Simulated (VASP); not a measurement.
# SiH₂Cl₂: electric field gradients, by functional

SiH₂Cl₂, molecule in box, 5 atoms in the cell.

| Functional | Vzz of H (V/Å²) | Vzz of Si (V/Å²) | Vzz of Cl (V/Å²) | Time (s) |
|---|---|---|---|---|
| PBE | 13.93 | -64.92 | 193.76 | 38 |
| HSE06 | 13.95 | -66.18 | 197.26 | 165 |
| PBE0 | 13.93 | -66.24 | 197.47 | 89 |

## Input of the first row

INCAR:
```
GGA = PE
PREC = Accurate
ENCUT = 400
EDIFF = 1E-7
LREAL = F
LASPH = T
ALGO = Normal
NELM = 120
LWAVE = F
LCHARG = F
ISMEAR = 0
SIGMA = 0.01
LEFG = T
QUAD_EFG = -81.65 0 2.86
```

KPOINTS:
```
k-points
0
Gamma
  1 1 1
```

POSCAR:
```
SiH2Cl2
1.0
   12.0000000000      0.0000000000      0.0000000000
    0.0000000000     12.0000000000      0.0000000000
    0.0000000000      0.0000000000     12.0000000000
Cl Si H
2 1 2
Direct
    0.3997250000      0.4758583300      0.6250541700
    0.4194666700      0.6083750000      0.3806125000
    0.4974666700      0.5026666700      0.4885375000
    0.5154000000      0.3951250000      0.4316791700
    0.6024416700      0.5550250000      0.5253958300
```

Commands:
```
cat potpaw_PBE.64/Cl/POTCAR potpaw_PBE.64/Si/POTCAR potpaw_PBE.64/H/POTCAR > POTCAR
mpirun -np 4 vasp_gam > vasp.out
```

VASP 6.6.1 took 38 s on 4 cores (AMD EPYC 7R43 (Zen 3)), a shared host.
